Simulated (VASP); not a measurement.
# Sb2Se3 (Antimonselite): structure and properties in VASP, part 4 of 6

How well does LDA reproduce what experiment finds for Sb2Se3 (Antimonselite)? The cell is relaxed first, and properties follow on it. The start is a cell from a database of measured crystal structures.

VASP 6.6.1, plane waves and PAW; the level of theory is named at each step.

So far, gap on the k-mesh (eV): step 2 (full relaxation (LDA)) 0.884. The relaxed cell has a, b, c = 11.552, 3.958, 11.195 Å (conventional setting).

## 5. Bands along the symmetry lines (LDA)

Level of this step: LDA; plane waves and PAW (Sb, Se) (VASP).

The mesh alone shows little of the dispersion and can miss band extrema, so KPOINTS_OPT adds a path through the symmetry points after the self-consistent cycle.

INCAR reads:

```
SYSTEM = Sb2Se3
PREC = Accurate
ENCUT = 400
EDIFF = 1E-06
NELM = 100
ISMEAR = 0
SIGMA = 0.05
LREAL = .FALSE.
ALGO = Normal
GGA = CA
NBANDS = 100
LORBIT = 11
LWAVE = .FALSE.
LCHARG = .FALSE.
KPAR = 2
NCORE = 4
```

POSCAR reads:

```
Sb2Se3
1.0
   11.5515125344      0.0000000000      0.0000000000
    0.0000000000      3.9579715631      0.0000000000
    0.0000000000      0.0000000000     11.1951078530
Sb Se
8 12
Direct
    0.5188205655      0.2500000000      0.1714973226
    0.9811794345      0.7500000000      0.6714973226
    0.0188205655      0.2500000000      0.3285026774
    0.4811794345      0.7500000000      0.8285026774
    0.6532748097      0.7500000000      0.4619613604
    0.8467251903      0.2500000000      0.9619613604
    0.1532748097      0.7500000000      0.0380386396
    0.3467251903      0.2500000000      0.5380386396
    0.6296203573      0.7500000000      0.0533504996
    0.8703796427      0.2500000000      0.5533504996
    0.1296203573      0.7500000000      0.4466495004
    0.3703796427      0.2500000000      0.9466495004
    0.7169088604      0.2500000000      0.3018035422
    0.7830911396      0.7500000000      0.8018035422
    0.2169088604      0.2500000000      0.1981964578
    0.2830911396      0.7500000000      0.6981964578
    0.4452285655      0.7500000000      0.3670532708
    0.0547714345      0.2500000000      0.8670532708
    0.9452285655      0.7500000000      0.1329467292
    0.5547714345      0.2500000000      0.6329467292
```

KPOINTS reads:

```
Automatic mesh
0
Gamma
2 6 2
0 0 0
```

KPOINTS_OPT reads:

```
Line mode
12
Line-mode
Reciprocal
  0.00000000   0.00000000   0.00000000 GAMMA
  0.00000000   0.50000000   0.00000000 X

  0.00000000   0.50000000   0.00000000 X
  0.00000000   0.50000000   0.50000000 S

  0.00000000   0.50000000   0.50000000 S
  0.00000000   0.00000000   0.50000000 Y

  0.00000000   0.00000000   0.50000000 Y
  0.00000000   0.00000000   0.00000000 GAMMA

  0.00000000   0.00000000   0.00000000 GAMMA
  0.50000000   0.00000000   0.00000000 Z

  0.50000000   0.00000000   0.00000000 Z
  0.50000000   0.50000000   0.00000000 U

  0.50000000   0.50000000   0.00000000 U
  0.50000000   0.50000000   0.50000000 R

  0.50000000   0.50000000   0.50000000 R
  0.50000000   0.00000000   0.50000000 T

  0.50000000   0.00000000   0.50000000 T
  0.50000000   0.00000000   0.00000000 Z

  0.00000000   0.00000000   0.50000000 Y
  0.50000000   0.00000000   0.50000000 T

  0.50000000   0.50000000   0.00000000 U
  0.00000000   0.50000000   0.00000000 X

  0.00000000   0.50000000   0.50000000 S
  0.50000000   0.50000000   0.50000000 R
```

PAW data sets: Sb and Se (LDA family, release 64).

Launch:

```console
mpirun -np 8 vasp_std
```

Log:

```text
[... set-up lines as in an earlier step ...]
 entering main loop
       N       E                     dE             d eps       ncg     rms          rms(c)
DAV:   1     0.522669761095E+03    0.52267E+03   -0.34232E+04  3200   0.757E+02
DAV:   2    -0.383115623463E+02   -0.56098E+03   -0.52009E+03  4008   0.155E+02
DAV:   3    -0.947888501977E+02   -0.56477E+02   -0.55159E+02  3764   0.541E+01
DAV:   4    -0.956405841710E+02   -0.85173E+00   -0.84947E+00  3688   0.736E+00
DAV:   5    -0.956488266309E+02   -0.82425E-02   -0.82409E-02  3800   0.784E-01    0.130E+01
DAV:   6    -0.934745527594E+02    0.21743E+01   -0.22082E+00  3452   0.390E+00    0.864E+00
DAV:   7    -0.934121118191E+02    0.62441E-01   -0.11009E+00  3760   0.199E+00    0.261E+00
DAV:   8    -0.933853930575E+02    0.26719E-01   -0.56918E-02  3484   0.633E-01    0.105E+00
DAV:   9    -0.933831294731E+02    0.22636E-02   -0.13006E-02  3656   0.290E-01    0.209E-01
DAV:  10    -0.933831129777E+02    0.16495E-04   -0.78184E-04  3548   0.843E-02    0.845E-02
DAV:  11    -0.933831253860E+02   -0.12408E-04   -0.12223E-04  3584   0.260E-02    0.355E-02
DAV:  12    -0.933831317005E+02   -0.63145E-05   -0.70124E-06  3692   0.786E-03    0.101E-02
DAV:  13    -0.933831324988E+02   -0.79831E-06   -0.21452E-06  2976   0.424E-03
   1 F= -.93383132E+02 E0= -.93383132E+02  d E =-.959566E-11
 Start KPOINTS_OPT (optional k-point list driver)
k-point batch [1-16\144]
       N       E                     dE             ncg
DAV:   1     0.884203761146E+04   -0.20141E+05     3200
DAV:   2     0.590022021178E+02   -0.87830E+04     4032
DAV:   3    -0.807616726818E+03   -0.86662E+03     3728
DAV:   4    -0.820549682519E+03   -0.12933E+02     3608
DAV:   5    -0.820671903699E+03   -0.12222E+00     3784
DAV:   6    -0.820674589288E+03   -0.26856E-02     3624
DAV:   7    -0.820674675196E+03   -0.85908E-04     3824
DAV:   8    -0.820674678537E+03   -0.33406E-05     3056
DAV:   9    -0.820674678694E+03   -0.15715E-06     2400
[...]
k-point batch [129-144\144]
       N       E                     dE             ncg
DAV:   1     0.812543953063E+04   -0.37626E+05     3200
DAV:   2    -0.317567400057E+03   -0.84430E+04     4044
DAV:   3    -0.111136404896E+04   -0.79380E+03     3688
DAV:   4    -0.112238193647E+04   -0.11018E+02     3568
DAV:   5    -0.112248433795E+04   -0.10240E+00     3760
DAV:   6    -0.112248653811E+04   -0.22002E-02     3568
DAV:   7    -0.112248660363E+04   -0.65521E-04     3832
DAV:   8    -0.112248660588E+04   -0.22459E-05     3016
DAV:   9    -0.112248660596E+04   -0.83350E-07     2208
```

Elapsed: 4.5 min, on 8 MPI ranks of Intel Xeon 6975P-C (Granite Rapids), shared host; peak memory 3.2 GiB.

From OUTCAR (step 5):

```text
   k-points           NKPTS =     16   k-points in BZ     NKDIM =     16   number of bands    NBANDS=    100

   NELECT =     112.0000    total number of electrons

 E-fermi :   5.4883

 k-point     1 :       0.0000    0.0000    0.0000
  band No.  band energies     occupation
    ...
     52       4.6278      2.00000
     53       4.7846      2.00000
     54       5.1076      2.00000
     55       5.1629      2.00000
     56       5.1876      2.00000
     57       6.1527      0.00000
     58       6.4217      0.00000
     59       6.4765      0.00000
     60       6.7400      0.00000
     61       6.9935      0.00000
    ...

  Total       -0.0121885     -0.0039631     -0.0554752      0.0000000      0.0000000      0.0000000
  in kB       -0.0381523     -0.0124054     -0.1736479      0.0000000      0.0000000      0.0000000
  external PRESSURE =      -0.0747352 kB  Pullay stress =       0.0000000 kB

 POSITION                                       TOTAL-FORCE (eV/Angst)
 -----------------------------------------------------------------------------------
      5.99316      0.98949      1.91993         0.001755     -0.000000      0.001079
     11.33411      2.96848      7.51748        -0.001755     -0.000000      0.001079
      0.21741      0.98949      3.67762         0.001755      0.000000     -0.001079
      5.55835      2.96848      9.27518        -0.001755     -0.000000     -0.001079
      7.54631      2.96848      5.17171        -0.002041     -0.000000     -0.000527
      9.78096      0.98949     10.76926         0.002041      0.000000     -0.000527
      1.77056      2.96848      0.42585        -0.002041     -0.000000      0.000527
      4.00520      0.98949      6.02340         0.002041     -0.000000      0.000527
      7.27307      2.96848      0.59726         0.000574     -0.000000      0.005765
     10.05420      0.98949      6.19482        -0.000574     -0.000000      0.005765
      1.49731      2.96848      5.00029         0.000574      0.000000     -0.005765
      4.27845      0.98949     10.59784        -0.000574     -0.000000     -0.005765
      8.28138      0.98949      3.37872        -0.002210     -0.000000     -0.005125
      9.04589      2.96848      8.97628         0.002210     -0.000000     -0.005125
      2.50563      0.98949      2.21883        -0.002210     -0.000000      0.005125
      3.27013      2.96848      7.81638         0.002210      0.000000      0.005125
      5.14306      2.96848      4.10920        -0.001062      0.000000     -0.008272
      0.63269      0.98949      9.70675         0.001062      0.000000     -0.008272
     10.91882      2.96848      1.48835        -0.001062      0.000000      0.008272
      6.40845      0.98949      7.08591         0.001062      0.000000      0.008272
 -----------------------------------------------------------------------------------
    total drift:                               -0.000000     -0.000000      0.000000

  FREE ENERGIE OF THE ION-ELECTRON SYSTEM (eV)
  ---------------------------------------------------
  free  energy   TOTEN  =       -93.3831324988 eV

  energy  without entropy=      -93.3831324988  energy(sigma->0) =      -93.38313250

[... 8 parts as in an earlier step ...]

[... 8 further parts left out ...]
```

Spin-orbit coupling is off here; with elements this heavy it splits and shifts levels by tenths of an eV or more.

This step gave:

- SCF cycles: 13
- bands: 100
- Fermi energy: 5.488 eV
- pressure: -0.007474 GPa
- least gap on mesh and path: 0.7061 eV
- least direct gap on mesh and path: 0.7462 eV
- valence top at k: 0, 0, 0.1818
- conduction bottom at k: 0, 0.1364, 0
- least direct gap at k: 0, 0, 0.1818

The electronic bands at the labelled points (eV, zero at the valence-band top; v1 is the highest filled band, c1 the lowest empty one):

```csv
point,v4,v3,v2,v1,c1,c2,c3,c4
Γ,-0.57,-0.25,-0.20,-0.17,0.79,1.06,1.12,1.38
0.55 of the way,-0.62,-0.55,-0.47,-0.40,0.86,1.44,1.65,1.88
X,-0.80,-0.80,-0.28,-0.28,1.24,1.24,1.58,1.58
0.45 of the way,-0.80,-0.80,-0.63,-0.63,1.22,1.22,1.46,1.46
S,-0.88,-0.88,-0.70,-0.70,1.16,1.16,1.45,1.45
0.55 of the way,-0.55,-0.55,-0.23,-0.23,1.16,1.16,1.34,1.34
Y,-0.43,-0.43,-0.30,-0.30,0.82,0.82,1.50,1.50
0.55 of the way,-0.46,-0.42,-0.41,0.00,0.74,0.88,1.34,1.54
Γ,-0.57,-0.25,-0.20,-0.17,0.79,1.06,1.12,1.38
0.45 of the way,-0.37,-0.37,-0.16,-0.10,0.90,0.93,1.12,1.30
Z,-0.36,-0.36,-0.09,-0.09,0.94,0.94,1.12,1.12
0.45 of the way,-0.68,-0.68,-0.54,-0.54,0.86,0.86,1.94,1.94
U,-0.49,-0.49,-0.49,-0.49,1.64,1.64,1.64,1.64
0.45 of the way,-0.64,-0.64,-0.64,-0.64,1.49,1.49,1.49,1.49
R,-1.02,-1.02,-1.02,-1.02,1.41,1.41,1.41,1.41
0.55 of the way,-0.35,-0.35,-0.30,-0.30,1.43,1.43,1.52,1.52
T,-0.54,-0.54,-0.44,-0.44,0.83,0.83,1.59,1.59
0.45 of the way,-0.55,-0.55,-0.16,-0.16,0.77,0.77,1.47,1.47
Z,-0.36,-0.36,-0.09,-0.09,0.94,0.94,1.12,1.12
jump to Y,-0.43,-0.43,-0.30,-0.30,0.82,0.82,1.50,1.50
0.45 of the way,-0.53,-0.53,-0.29,-0.29,0.82,0.82,1.58,1.58
T,-0.54,-0.54,-0.44,-0.44,0.83,0.83,1.59,1.59
jump to U,-0.49,-0.49,-0.49,-0.49,1.64,1.64,1.64,1.64
0.55 of the way,-0.71,-0.71,-0.37,-0.37,1.45,1.45,1.48,1.48
X,-0.80,-0.80,-0.28,-0.28,1.24,1.24,1.58,1.58
jump to S,-0.88,-0.88,-0.70,-0.70,1.16,1.16,1.45,1.45
```

Of the projections kept (Sb, Se), the largest for each band there; the rest of the weight can lie on other orbitals:

```csv
point,v4,v3,v2,v1,c1,c2,c3,c4
Γ,Se 0.69,Se 0.85,Se 0.73,Se 0.75,Se 0.52,Sb 0.53,Se 0.52,Sb 0.57
X,Se 0.81,Se 0.81,Se 0.70,Se 0.70,Sb 0.62,Sb 0.62,Sb 0.61,Sb 0.61
S,Se 0.85,Se 0.85,Se 0.85,Se 0.85,Se 0.58,Se 0.58,Se 0.52,Se 0.52
Y,Se 0.71,Se 0.71,Se 0.80,Se 0.80,Sb 0.53,Sb 0.53,Sb 0.54,Sb 0.54
Γ,Se 0.69,Se 0.85,Se 0.73,Se 0.75,Se 0.52,Sb 0.53,Se 0.52,Sb 0.57
Z,Se 0.72,Se 0.72,Se 0.79,Se 0.79,Sb 0.55,Sb 0.55,Sb 0.56,Sb 0.56
```

The path lowers the gap by 0.18 eV against the mesh alone, so a band edge lies off the mesh.

## 6. Density of states (LDA)

Here the states are counted by energy and projected on the atoms. The mesh is finer than in the run before.

INCAR, as its differences from that of step 5:

```diff
@@ -5,3 +5,3 @@
 NELM = 100
-ISMEAR = 0
+ISMEAR = -5
 SIGMA = 0.05
@@ -14,3 +14,3 @@
 LCHARG = .FALSE.
-KPAR = 2
-NCORE = 4
+KPAR = 8
+NEDOS = 2001
```

POSCAR is that of step 5.

KPOINTS reads:

```
Automatic mesh
0
Gamma
3 8 3
0 0 0
```

Launch:

```console
mpirun -np 8 vasp_std
```

Log:

```text
[banner, memory and clock lines left out]
running    8 mpi-ranks, on    1 nodes
 distrk:  each k-point on    1 cores,    8 groups
 distr:  one band on    1 cores,    1 groups

 POSCAR found type information on POSCAR SbSe
 POSCAR found :  2 types and      20 ions
|                                                                             |
|           W    W    AA    RRRRR   N    N  II  N    N   GGGG   !!!           |
|           W    W   A  A   R    R  NN   N  II  NN   N  G    G  !!!           |
|           W    W  A    A  R    R  N N  N  II  N N  N  G       !!!           |
|           W WW W  AAAAAA  RRRRR   N  N N  II  N  N N  G  GGG   !            |
|           WW  WW  A    A  R   R   N   NN  II  N   NN  G    G                |
|           W    W  A    A  R    R  N    N  II  N    N   GGGG   !!!           |
|                                                                             |
|     For optimal performance we recommend to set                             |
|       NCORE = 2 up to number-of-cores-per-socket                            |
|     NCORE specifies how many cores store one orbital (NPAR=cpu/NCORE).      |
|     This setting can greatly improve the performance of VASP for DFT.       |
|     The default, NCORE=1 might be grossly inefficient on modern             |
|     multi-core architectures or massively parallel machines. Do your        |
|     Unfortunately you need to use the default for GW and RPA                |
|     calculations (for HF NCORE is supported but not extensively tested      |
|     yet).                                                                   |
|                                                                             |

 [... a notice as in an earlier step ...]

 LDA part: xc-table for (Slater(with rela. corr.)+CA(PZ))
 , standard interpolation
 POSCAR, INCAR and KPOINTS ok, starting setup
 FFT: planning ... GRIDC
 FFT: planning ... GRID_SOFT
 FFT: planning ... GRID
 WAVECAR not read
 entering main loop
       N       E                     dE             d eps       ncg     rms          rms(c)
DAV:   1     0.523716873598E+03    0.52372E+03   -0.34307E+04  4000   0.757E+02
DAV:   2    -0.377127142676E+02   -0.56143E+03   -0.52019E+03  4996   0.155E+02
DAV:   3    -0.947622517801E+02   -0.57050E+02   -0.55691E+02  4748   0.542E+01
DAV:   4    -0.956370268886E+02   -0.87478E+00   -0.87245E+00  4560   0.743E+00
DAV:   5    -0.956454463426E+02   -0.84195E-02   -0.84174E-02  4784   0.791E-01    0.130E+01
DAV:   6    -0.934682347852E+02    0.21772E+01   -0.22116E+00  4288   0.391E+00    0.864E+00
DAV:   7    -0.934054953767E+02    0.62739E-01   -0.11014E+00  4712   0.200E+00    0.261E+00
DAV:   8    -0.933788095131E+02    0.26686E-01   -0.57263E-02  4344   0.634E-01    0.105E+00
DAV:   9    -0.933765230743E+02    0.22864E-02   -0.13010E-02  4560   0.291E-01    0.209E-01
DAV:  10    -0.933765084334E+02    0.14641E-04   -0.82307E-04  4440   0.867E-02    0.853E-02
DAV:  11    -0.933765204414E+02   -0.12008E-04   -0.12251E-04  4480   0.261E-02    0.370E-02
DAV:  12    -0.933765271102E+02   -0.66687E-05   -0.75327E-06  4512   0.805E-03    0.101E-02
DAV:  13    -0.933765278942E+02   -0.78409E-06   -0.21714E-06  3896   0.434E-03
   1 F= -.93376528E+02 E0= -.93376528E+02  d E =0.000000E+00
```

It took 79 s on 8 MPI ranks; peak memory 4.9 GiB.

OUTCAR, selected parts (step 6):

```text
   k-points           NKPTS =     20   k-points in BZ     NKDIM =     20   number of bands    NBANDS=    100

   NELECT =     112.0000    total number of electrons

 E-fermi :   5.2970

 k-point     1 :       0.0000    0.0000    0.0000
  band No.  band energies     occupation
    ...
     52       4.6290      2.00000
     53       4.7850      2.00000
     54       5.1080      2.00000
     55       5.1625      2.00000
     56       5.1883      2.00000
     57       6.1527      0.00000
     58       6.4218      0.00000
     59       6.4771      0.00000
     60       6.7401      0.00000
     61       6.9939      0.00000
    ...

  Total       -0.2098364      0.0933714      0.2193108      0.0000000      0.0000000      0.0000000
  in kB       -0.6568281      0.2922701      0.6864845      0.0000000      0.0000000      0.0000000
  external PRESSURE =       0.1073089 kB  Pullay stress =       0.0000000 kB

 POSITION                                       TOTAL-FORCE (eV/Angst)
 -----------------------------------------------------------------------------------
      5.99316      0.98949      1.91993        -0.005573     -0.000000      0.001232
     11.33411      2.96848      7.51748         0.005573     -0.000000      0.001232
      0.21741      0.98949      3.67762        -0.005573     -0.000000     -0.001232
      5.55835      2.96848      9.27518         0.005573     -0.000000     -0.001232
      7.54631      2.96848      5.17171         0.007496     -0.000000      0.008491
      9.78096      0.98949     10.76926        -0.007496     -0.000000      0.008491
      1.77056      2.96848      0.42585         0.007496      0.000000     -0.008491
      4.00520      0.98949      6.02340        -0.007496     -0.000000     -0.008491
      7.27307      2.96848      0.59726         0.000396     -0.000000     -0.013352
     10.05420      0.98949      6.19482        -0.000396     -0.000000     -0.013352
      1.49731      2.96848      5.00029         0.000396     -0.000000      0.013352
      4.27845      0.98949     10.59784        -0.000396     -0.000000      0.013352
      8.28138      0.98949      3.37872        -0.002554     -0.000000      0.004117
      9.04589      2.96848      8.97628         0.002554      0.000000      0.004117
      2.50563      0.98949      2.21883        -0.002554      0.000000     -0.004117
      3.27013      2.96848      7.81638         0.002554      0.000000     -0.004117
      5.14306      2.96848      4.10920        -0.012800     -0.000000     -0.001284
      0.63269      0.98949      9.70675         0.012800      0.000000     -0.001284
     10.91882      2.96848      1.48835        -0.012800      0.000000      0.001284
      6.40845      0.98949      7.08591         0.012800      0.000000      0.001284
 -----------------------------------------------------------------------------------
    total drift:                               -0.000000     -0.000000      0.000000

  FREE ENERGIE OF THE ION-ELECTRON SYSTEM (eV)
  ---------------------------------------------------
  free  energy   TOTEN  =       -93.3765278942 eV

  energy  without entropy=      -93.3765278942  energy(sigma->0) =      -93.37652789

[... 7 parts as in an earlier step ...]

[... 9 further parts left out ...]
```

This step gave:

```yaml
irreducible_k_points: 20
free_energy_toten: -93.3765 eV
fermi_energy: 5.297 eV
pressure: 0.01073 GPa
valence_top_at_k: 0.3333, 0, 0
conduction_bottom_at_k: 0, 0.125, 0
least_direct_gap_at_k: 0, 0, 0.3333
gap_on_the_k_mesh: 0.7663 eV
least_direct_gap_on_the_k_mesh: 0.8645 eV
```

The density of states has structure finer than the step of the table below, so its rows give means over 0.5 eV, whole bins alone (the curve runs from -12.0 to 1.86 eV). Peaks (eV: height): total -9.41: 19.1, -2.53: 17.1, -1.33: 18.3, -0.61: 22.6; Se p -1.81: 6.04, -1.33: 8.35, -0.61: 10.4, -0.21: 6.50; Sb p -3.25: 2.19, -2.53: 2.42, 1.30: 2.34, 1.62: 3.81; Sb s -9.41: 9.40, -9.01: 6.29, -0.61: 1.78; Se s -9.25: 1.32, -9.01: 1.44, -8.61: 1.20, -7.57: 0.983.

States under -12.0 eV and over 1.9 eV are left out. Table of density of states by energy, zero at the valence-band top; means over each step; values in states/eV/cell:

```csv
energy (eV),total,Se p,Sb p,Sb s,Se s,Sb d,Se d
-10.0,0,0,0,0,0,0,0
-9.5,7.57,0.496,0.0212,3.67,0.456,0.00321,0.0316
-9.0,11.0,0.664,0.0443,5.18,1.10,0.00565,0.0468
-8.5,7.28,0.409,0.0375,3.28,1.10,0.00374,0.0258
-8.0,2.99,0.165,0.0186,1.29,0.579,3.5e-4,0.00661
-7.5,2.56,0.138,0.0150,1.08,0.588,2.1e-4,0.00309
-7.0,0.617,0.0358,0.00283,0.260,0.150,6.3e-5,4.1e-4
-6.5,0,0,0,0,0,0,0
-6.0,0,0,0,0,0,0,0
-5.5,4.50,1.17,0.613,0.0142,0.0562,0.00857,0.00995
-5.0,8.75,2.40,1.15,0.0749,0.129,0.0247,0.0230
-4.5,12.4,3.56,1.61,0.109,0.175,0.0452,0.0390
-4.0,12.2,3.64,1.60,0.122,0.170,0.0467,0.0493
-3.5,14.3,4.41,1.95,0.173,0.208,0.0625,0.0729
-3.0,14.5,4.68,2.01,0.200,0.222,0.0753,0.0859
-2.5,14.6,4.94,1.98,0.244,0.221,0.0861,0.0916
-2.0,13.1,4.96,1.43,0.257,0.198,0.112,0.0712
-1.5,14.7,6.49,0.852,0.394,0.130,0.171,0.0608
-1.0,15.7,7.46,0.576,0.652,0.0937,0.196,0.0573
-0.5,16.3,7.50,0.598,1.32,0.0896,0.166,0.0609
0.0,3.45,1.63,0.149,0.281,0.0208,0.0343,0.0131
0.5,0.00669,9.0e-4,0.00162,1.5e-4,3.9e-4,4.4e-5,1.3e-4
1.0,5.48,0.813,1.31,0.110,0.283,0.0465,0.118
1.5,9.89,1.72,2.34,0.169,0.383,0.0974,0.232
```

The gap on this mesh is 0.77 eV, over the 0.71 eV of the band run, since this mesh misses a band edge. In the top eV of the valence band the largest shares in the PAW spheres are Se p 47 % and Sb s 7 %; in the lowest eV of the conduction band, Sb p 24 % and Se p 16 %. The rest lies in smaller channels or between the spheres.

(Part 4 of 6 ends here.)

[Lines on the potential files, build, host, timing and source positions are cut from VASP's logs without a mark.]

[Logs are printed without paths, hosts, clocks, repeated set-up lines and the standing remarks that a program may print on its own settings, such as how far it seeks lower states.]

[Hosts, paths, dates, database ids (printed as entryN), source tags and the programs' standing remarks are cut or masked in the printed files.]

[A measured line is paired with the nearest computed mode of its activity, which favours agreement.]

[In band tables of VASP the shares of atoms and orbitals are scaled to a sum of 1 inside the atoms' spheres.]
